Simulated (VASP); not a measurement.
Computed with PBE GGA, VASP's PBE PAW potentials (set 64) (plane waves; VASP).

Input for VASP

### INCAR
```
! general
SYSTEM =CoSi2(111) slab
PREC   =Normal
ENCUT  =400
LREAL  =.FALSE.
LASPH  =.TRUE.

! electronic loop
EDIFF  =1E-5
NELM   =100
NELMIN =4
ALGO   =Normal
LMAXMIX=4

! smearing
ISMEAR =1
SIGMA  =0.1

! functional
GGA    =PE

! ions
IBRION =2
NSW    =50
ISIF   =2
EDIFFG =-0.03

! output
LWAVE  =.TRUE.
LCHARG =.FALSE.

! other
LDIPOL =.TRUE.
IDIPOL =3
DIPOL  =0.5 0.5 0.5
```

### KPOINTS
```
Automatic mesh
0
Gamma
8 8 1
0 0 0
```

### POSCAR
```
CoSi2(111) slab
1
    3.7894947769     0.0000000000     0.0000000000
   -1.8947473885     3.2817987896    -0.0000000000
   -0.0000000000    -0.0000000000    30.4681852244
Si Co
10 5
Direct
  0.0000000000   0.0000000000   0.2715080000
  0.6666670000   0.3333330000   0.3730600000
  0.3333330000   0.6666670000   0.3222840000
  0.3333330000   0.6666670000   0.4746120000
  0.0000000000   0.0000000000   0.4238360000
  0.0000000000   0.0000000000   0.5761640000
  0.6666670000   0.3333330000   0.5253880000
  0.6666670000   0.3333330000   0.6777160000
  0.3333330000   0.6666670000   0.6269400000
  0.0000000000   0.0000000000   0.7284920000
  0.6666670000   0.3333330000   0.2968960000
  0.3333330000   0.6666670000   0.3984480000
  0.0000000000   0.0000000000   0.5000000000
  0.6666670000   0.3333330000   0.6015520000
  0.3333330000   0.6666670000   0.7031040000
```

POTCAR, in this order: Si Co (PBE.64 set). Program: vasp_std.

Output

**OUTCAR**
```
 ion  position               nearest neighbor table
   1  0.000  0.000  0.272-  11 2.32  11 2.32  11 2.32   3 2.68   3 2.68   3 2.68
   2  0.667  0.333  0.373-  11 2.32  12 2.32  12 2.32  12 2.32   3 2.68   5 2.68   3 2.68   5 2.68
                             5 2.68   3 2.68
   3  0.333  0.667  0.322-  12 2.32  11 2.32  11 2.32  11 2.32   2 2.68   1 2.68   2 2.68   1 2.68
                             1 2.68   2 2.68
   4  0.333  0.667  0.475-  12 2.32  13 2.32  13 2.32  13 2.32   7 2.68   5 2.68   7 2.68   5 2.68
                             5 2.68   7 2.68
   5  0.000  0.000  0.424-  13 2.32  12 2.32  12 2.32  12 2.32   4 2.68   2 2.68   4 2.68   2 2.68
                             4 2.68   2 2.68
   6  0.000  0.000  0.576-  13 2.32  14 2.32  14 2.32  14 2.32   9 2.68   7 2.68   7 2.68   9 2.68
                             9 2.68   7 2.68
   7  0.667  0.333  0.525-  14 2.32  13 2.32  13 2.32  13 2.32   4 2.68   6 2.68   4 2.68   6 2.68
                             6 2.68   4 2.68
   8  0.667  0.333  0.678-  14 2.32  15 2.32  15 2.32  15 2.32   9 2.68  10 2.68   9 2.68  10 2.68
                            10 2.68   9 2.68
   9  0.333  0.667  0.627-  15 2.32  14 2.32  14 2.32  14 2.32   8 2.68   6 2.68   8 2.68   6 2.68
                             6 2.68   8 2.68
  10  0.000  0.000  0.728-  15 2.32  15 2.32  15 2.32   8 2.68   8 2.68   8 2.68
  11  0.667  0.333  0.297-   2 2.32   3 2.32   1 2.32   3 2.32   1 2.32   1 2.32   3 2.32
  12  0.333  0.667  0.398-   3 2.32   4 2.32   2 2.32   5 2.32   2 2.32   5 2.32   5 2.32   2 2.32
  LATTYP: Found a hexagonal cell.
 ALAT       =     3.7894947769
 C/A-ratio  =     8.0401707927
 Subroutine PRICEL returns:
...
```

File OSZICAR:
```
...
DAV:   2    -0.941995978331E+02   -0.17174E-02   -0.14065E-02  1536   0.167E+00    0.378E-01
DAV:   3    -0.941982771121E+02    0.13207E-02   -0.56155E-03  1549   0.123E+00    0.710E-02
DAV:   4    -0.941982991759E+02   -0.22064E-04   -0.43997E-04  1581   0.223E-01    0.679E-02
DAV:   5    -0.941983783026E+02   -0.79127E-04   -0.90252E-04  1520   0.494E-01    0.100E-01
DAV:   6    -0.941982667419E+02    0.11156E-03   -0.42459E-04  1584   0.333E-01    0.221E-02
DAV:   7    -0.941982684366E+02   -0.16947E-05   -0.50116E-05  1056   0.635E-02
   6 F= -.94198268E+02 E0= -.94196519E+02  d E =-.231160E-02
       N       E                     dE             d eps       ncg     rms          rms(c)
DAV:   1    -0.941986492790E+02   -0.38254E-03   -0.33153E-01  1020   0.236E+00    0.126E-01
DAV:   2    -0.942005846173E+02   -0.19353E-02   -0.15560E-02  1544   0.177E+00    0.407E-01
DAV:   3    -0.941990547226E+02    0.15299E-02   -0.65536E-03  1557   0.133E+00    0.707E-02
DAV:   4    -0.941990925409E+02   -0.37818E-04   -0.55239E-04  1600   0.274E-01    0.749E-02
DAV:   5    -0.941991289236E+02   -0.36383E-04   -0.88032E-04  1536   0.488E-01    0.877E-02
DAV:   6    -0.941990483286E+02    0.80595E-04   -0.28157E-04  1440   0.268E-01    0.225E-02
DAV:   7    -0.941990493866E+02   -0.10580E-05   -0.49606E-05   939   0.677E-02
   7 F= -.94199049E+02 E0= -.94197324E+02  d E =-.309255E-02
       N       E                     dE             d eps       ncg     rms          rms(c)
DAV:   1    -0.941995130829E+02   -0.46475E-03   -0.17781E-02  1020   0.542E-01    0.417E-02
DAV:   2    -0.941997500201E+02   -0.23694E-03   -0.18766E-03  1552   0.579E-01    0.135E-01
DAV:   3    -0.941995934796E+02    0.15654E-03   -0.67580E-04  1536   0.435E-01    0.263E-02
DAV:   4    -0.941996011305E+02   -0.76510E-05   -0.11037E-04  1200   0.149E-01    0.358E-02
DAV:   5    -0.941995939991E+02    0.71314E-05   -0.99992E-05  1232   0.165E-01
   8 F= -.94199594E+02 E0= -.94197909E+02  d E =-.544612E-03
       N       E                     dE             d eps       ncg     rms          rms(c)
DAV:   1    -0.941997032806E+02   -0.10215E-03   -0.45615E-02  1020   0.880E-01    0.682E-02
DAV:   2    -0.942003366142E+02   -0.63333E-03   -0.47702E-03  1536   0.950E-01    0.223E-01
DAV:   3    -0.941998968250E+02    0.43979E-03   -0.18563E-03  1541   0.722E-01    0.460E-02
DAV:   4    -0.941999214292E+02   -0.24604E-04   -0.32045E-04  1560   0.239E-01    0.590E-02
DAV:   5    -0.941999027632E+02    0.18666E-04   -0.27462E-04  1512   0.262E-01    0.436E-02
DAV:   6    -0.941999033931E+02   -0.62995E-06   -0.12604E-04  1384   0.138E-01    0.240E-02
DAV:   7    -0.941998933622E+02    0.10031E-04   -0.80524E-05  1216   0.965E-02    0.130E-02
DAV:   8    -0.941998906190E+02    0.27433E-05   -0.14915E-05   717   0.397E-02
   9 F= -.94199891E+02 E0= -.94198243E+02  d E =-.841232E-03
       N       E                     dE             d eps       ncg     rms          rms(c)
DAV:   1    -0.942001728917E+02   -0.27953E-03   -0.32710E-02  1020   0.731E-01    0.282E-02
DAV:   2    -0.942002603818E+02   -0.87490E-04   -0.71390E-04  1544   0.324E-01    0.707E-02
DAV:   3    -0.942002147822E+02    0.45600E-04   -0.37331E-04  1501   0.315E-01    0.208E-02
DAV:   4    -0.942002113246E+02    0.34576E-05   -0.22728E-05   686   0.609E-02
  10 F= -.94200211E+02 E0= -.94198568E+02  d E =-.320706E-03
       N       E                     dE             d eps       ncg     rms          rms(c)
DAV:   1    -0.942007379910E+02   -0.52321E-03   -0.29385E-01  1020   0.219E+00    0.913E-02
DAV:   2    -0.942018112931E+02   -0.10733E-02   -0.84593E-03  1544   0.122E+00    0.265E-01
DAV:   3    -0.942010901502E+02    0.72114E-03   -0.45317E-03  1525   0.110E+00    0.571E-02
DAV:   4    -0.942010899409E+02    0.20925E-06   -0.46643E-04  1472   0.254E-01    0.572E-02
DAV:   5    -0.942010793923E+02    0.10549E-04   -0.31732E-04  1528   0.277E-01    0.482E-02
DAV:   6    -0.942010920153E+02   -0.12623E-04   -0.35529E-04  1496   0.274E-01    0.507E-02
DAV:   7    -0.942010607237E+02    0.31292E-04   -0.15721E-04  1440   0.167E-01    0.116E-02
DAV:   8    -0.942010602417E+02    0.48198E-06   -0.17044E-05   736   0.267E-02
  11 F= -.94201060E+02 E0= -.94199437E+02  d E =-.116962E-02
       N       E                     dE             d eps       ncg     rms          rms(c)
DAV:   1    -0.942009111803E+02    0.14954E-03   -0.11770E+00  1020   0.438E+00    0.185E-01
DAV:   2    -0.942056630581E+02   -0.47519E-02   -0.36036E-02  1536   0.257E+00    0.566E-01
DAV:   3    -0.942023668970E+02    0.32962E-02   -0.19138E-02  1528   0.230E+00    0.110E-01
DAV:   4    -0.942023515438E+02    0.15353E-04   -0.19001E-03  1440   0.444E-01    0.993E-02
DAV:   5    -0.942022911036E+02    0.60440E-04   -0.85527E-04  1533   0.368E-01    0.721E-02
DAV:   6    -0.942024418834E+02   -0.15078E-03   -0.14805E-03  1576   0.595E-01    0.133E-01
DAV:   7    -0.942022435728E+02    0.19831E-03   -0.90487E-04  1576   0.472E-01    0.224E-02
DAV:   8    -0.942022397673E+02    0.38056E-05   -0.85750E-05  1176   0.625E-02
  12 F= -.94202240E+02 E0= -.94200676E+02  d E =-.234915E-02
       N       E                     dE             d eps       ncg     rms          rms(c)
DAV:   1    -0.941966494585E+02    0.55941E-02   -0.47114E+00  1020   0.878E+00    0.390E-01
DAV:   2    -0.942189023827E+02   -0.22253E-01   -0.16675E-01  1512   0.562E+00    0.124E+00
DAV:   3    -0.942030141055E+02    0.15888E-01   -0.88095E-02  1536   0.499E+00    0.240E-01
DAV:   4    -0.942030357148E+02   -0.21609E-04   -0.10767E-02  1504   0.107E+00    0.229E-01
DAV:   5    -0.942025822844E+02    0.45343E-03   -0.33322E-03  1549   0.734E-01    0.134E-01
DAV:   6    -0.942032783778E+02   -0.69609E-03   -0.65423E-03  1584   0.124E+00    0.283E-01
DAV:   7    -0.942024197149E+02    0.85866E-03   -0.38018E-03  1592   0.975E-01    0.435E-02
DAV:   8    -0.942023799143E+02    0.39801E-04   -0.42377E-04  1560   0.178E-01    0.427E-02
DAV:   9    -0.942023714077E+02    0.85066E-05   -0.21946E-04  1576   0.190E-01    0.153E-02
DAV:  10    -0.942023716065E+02   -0.19876E-06   -0.11724E-05   543   0.279E-02
  13 F= -.94202372E+02 E0= -.94201035E+02  d E =-.248099E-02
       N       E                     dE             d eps       ncg     rms          rms(c)
DAV:   1    -0.942015496899E+02    0.82172E-03   -0.11524E+00  1020   0.433E+00    0.172E-01
DAV:   2    -0.942051473563E+02   -0.35977E-02   -0.28024E-02  1552   0.220E+00    0.472E-01
DAV:   3    -0.942028580412E+02    0.22893E-02   -0.14987E-02  1520   0.201E+00    0.115E-01
DAV:   4    -0.942027899234E+02    0.68118E-04   -0.12917E-03  1461   0.331E-01    0.789E-02
DAV:   5    -0.942028087368E+02   -0.18813E-04   -0.10067E-03  1549   0.356E-01    0.977E-02
DAV:   6    -0.942027919007E+02    0.16836E-04   -0.91943E-04  1568   0.451E-01    0.962E-02
DAV:   7    -0.942027140309E+02    0.77870E-04   -0.53983E-04  1552   0.364E-01    0.354E-02
DAV:   8    -0.942027030243E+02    0.11007E-04   -0.73678E-05  1215   0.121E-01    0.722E-03
DAV:   9    -0.942027023710E+02    0.65323E-06   -0.83374E-06   663   0.305E-02
  14 F= -.94202702E+02 E0= -.94201229E+02  d E =-.281175E-02
       N       E                     dE             d eps       ncg     rms          rms(c)
DAV:   1    -0.942029930154E+02   -0.28999E-03   -0.19108E-01  1020   0.179E+00    0.765E-02
DAV:   2    -0.942035868083E+02   -0.59379E-03   -0.44799E-03  1536   0.950E-01    0.206E-01
DAV:   3    -0.942030994126E+02    0.48740E-03   -0.28160E-03  1568   0.890E-01    0.510E-02
DAV:   4    -0.942030883720E+02    0.11041E-04   -0.28026E-04  1519   0.147E-01    0.371E-02
DAV:   5    -0.942030787236E+02    0.96485E-05   -0.16930E-04  1407   0.131E-01    0.291E-02
DAV:   6    -0.942030727471E+02    0.59764E-05   -0.77274E-05  1216   0.113E-01
  15 F= -.94203073E+02 E0= -.94201588E+02  d E =-.370376E-03
```

OUTCAR:
```
------------------------ aborting loop because EDIFF is reached ----------------------------------------
  FORCE on cell =-STRESS in cart. coord.  units (eV):
  Direction    XX          YY          ZZ          XY          YZ          ZX
  --------------------------------------------------------------------------------------
  Total       -0.2327569     -0.2327570     -0.3590170      0.0000000     -0.0000000     -0.0000000
  in kB       -0.9841774     -0.9841774     -1.5180487      0.0000000     -0.0000000     -0.0000000
  external PRESSURE =      -1.1621345 kB  Pullay stress =       0.0000000 kB
  volume of cell :      378.91
      direct lattice vectors                 reciprocal lattice vectors
     3.789494777  0.000000000  0.000000000     0.263887420  0.152355471  0.000000000
    -1.894747388  3.281798790  0.000000000     0.000000000  0.304710942  0.000000000
     0.000000000  0.000000000 30.468185224     0.000000000  0.000000000  0.032821121
 POSITION                                       TOTAL-FORCE (eV/Angst)
 -----------------------------------------------------------------------------------
      0.00000      0.00000      8.40404         0.000000      0.000000     -0.005617
      1.89475      1.09393     11.36389        -0.000000      0.000000      0.007183
     -0.00000      2.18787      9.83077        -0.000000      0.000000      0.017423
     -0.00000      2.18787     14.47712        -0.000000      0.000000      0.000964
      0.00000      0.00000     12.90538         0.000000      0.000000      0.018270
     -1.89475      3.28180     17.56281        -0.000000     -0.000000     -0.018270
      1.89475      1.09393     15.99107         0.000000     -0.000000     -0.000964
      1.89475      1.09393     20.63742         0.000000     -0.000000     -0.017423
     -0.00000      2.18787     19.10430         0.000000     -0.000000     -0.007183
      3.78949      0.00000     22.06414        -0.000000      0.000000      0.005617
      1.89475      1.09393      9.05499         0.000000      0.000000     -0.006234
     -0.00000      2.18787     12.15647        -0.000000      0.000000     -0.004414
      0.00000      0.00000     15.23409        -0.000000      0.000000      0.000000
      1.89475      1.09393     18.31172         0.000000     -0.000000      0.004414
     -0.00000      2.18787     21.41319         0.000000     -0.000000      0.006234
 -----------------------------------------------------------------------------------
    total drift:                                0.000000     -0.000000      0.000000
  FREE ENERGIE OF THE ION-ELECTRON SYSTEM (eV)
  ---------------------------------------------------
  free  energy   TOTEN  =       -94.2030727471 eV

  energy  without entropy=      -94.1986195752  energy(sigma->0) =      -94.20158836

 reached required accuracy - stopping structural energy minimisation
```
(Selected blocks of OUTCAR.)

CONTCAR:
```
CoSi2(111) slab
   1.00000000000000
     3.7894947768999998    0.0000000000000000    0.0000000000000000
    -1.8947473884999999    3.2817987895999998    0.0000000000000000
     0.0000000000000000    0.0000000000000000   30.4681852243999991
  Si              Co
    10     5
Direct
     0.0000000000000000    0.0000000000000000    0.2758300599586788
     0.6666669999999968    0.3333330000000032    0.3729754758292282
     0.3333330000000032    0.6666669999999968    0.3226568943900898
     0.3333330000000032    0.6666669999999968    0.4751551660778638
     0.0000000000000000    0.0000000000000000    0.4235689809179964
     0.0000000000000000    1.0000000000000000    0.5764310190820037
     0.6666669999999968    0.3333330000000032    0.5248448339221361
     0.6666669999999968    0.3333330000000032    0.6773431056099101
     0.3333330000000032    0.6666669999999968    0.6270245241707717
     1.0000000000000000    0.0000000000000000    0.7241699400413211
     0.6666669999999968    0.3333330000000032    0.2971950678997007
     0.3333330000000032    0.6666669999999968    0.3989888581609316
     0.0000000000000000    0.0000000000000000    0.5000000000000000
     0.6666669999999968    0.3333330000000032    0.6010111418390682
     0.3333330000000032    0.6666669999999968    0.7028049321002993
```

The cell is a thin slab with vacuum, built from CoSi2 (fluorite): (111) face. The run is not spin-polarised, so no magnetic state was tried.
